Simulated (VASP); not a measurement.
The input files of a VASP run:

**POSCAR**
```
MnSb
4.0263320
  0.5000000210  -0.8660254591   0.0000000000
  0.5000000210   0.8660254591   0.0000000000
  0.0000000000   0.0000000000   1.3662413889
Mn Sb
2 2
Direct
  1.0000000000   0.0000000000   0.5000000000
  1.0000000000   0.0000000000   1.0000000000
  0.3333330000   0.6666670000   0.2500000000
  0.6666670000   0.3333330000   0.7500000000
```

INCAR:
```
ISIF = 2   ! forces and stress, cell fixed
PARAM2 = 0.7114
LREAL = F
ISMEAR = -5
LEFG = T
AGGAC = 0.0
MAGMOM = 2.9 2.9 -0.1 -0.1
LMAXMIX = 4   ! l cut-off of mixed one-centre charges
PARAM1 = 0.1234568
LORBIT = 11   ! lm-projected
LUSE_VDW = T
NEDOS = 601   ! DOS grid
ISPIN = 2
PREC = Accurate
LASPH = T   ! aspherical one-centre terms
GGA = MK
ENCUT = 520   ! plane-wave cut-off (eV)
EDIFF = 1E-7
ALGO = Normal
LCHARG = T
NELM = 100   ! most electronic steps
SYSTEM = MnSb
LWAVE = F
ZAB_VDW = -1.8867
```

**KPOINTS**
```
Automatic mesh
0
Gamma
10 10 6
0 0 0
```

POTCAR, in this order: Mn_pv Sb (PBE.64 set). Program: vasp_std.

Question: Translate this rev-vdW-DF2 calculation to Quantum ESPRESSO's pw.x.

Answer: One equivalent input (not run):
```
&CONTROL
  calculation = 'scf'
  pseudo_dir = './pseudo'
  outdir = './out'
  tprnfor = .true.
  tstress = .true.
/
&SYSTEM
  ibrav = 0
  nat = 4
  ntyp = 2
  ecutwfc = 96
  occupations = 'tetrahedra'
  input_dft = 'vdw-df2-b86r'
  nspin = 2
  starting_magnetization(1) = 0.29
  starting_magnetization(2) = -0.01
/
&ELECTRONS
  conv_thr = 7.3e-09
  electron_maxstep = 100
/
ATOMIC_SPECIES
  Mn 54.938 Mn.upf
  Sb 121.760 Sb.upf
CELL_PARAMETERS angstrom
     2.0131661   -3.4869060   -0.0000000
     2.0131661    3.4869060   -0.0000000
     0.0000000   -0.0000000    5.5009414
ATOMIC_POSITIONS crystal
  Mn   1.0000000  0.0000000  0.5000000
  Mn   1.0000000  0.0000000  1.0000000
  Sb   0.3333330  0.6666670  0.2500000
  Sb   0.6666670  0.3333330  0.7500000
K_POINTS automatic
  10 10 6 0 0 0
```
The two are equivalent in intent, not identical: the potentials are each code's own (VASP's PAW set, PseudoDojo norm-conserving files in pw.x), so ENCUT and ecutwfc are chosen apart and not converted; conv_thr bounds pw.x's estimated SCF error, while EDIFF bounds the energy change between steps; starting_magnetization is a fraction of the valence charge and MAGMOM a moment in μB, so they match only roughly; the field gradients of LEFG aren't asked of the other code.

The compound is MnSb in the NiAs type structure. It was relaxed first, which changed the volume by -10 %.
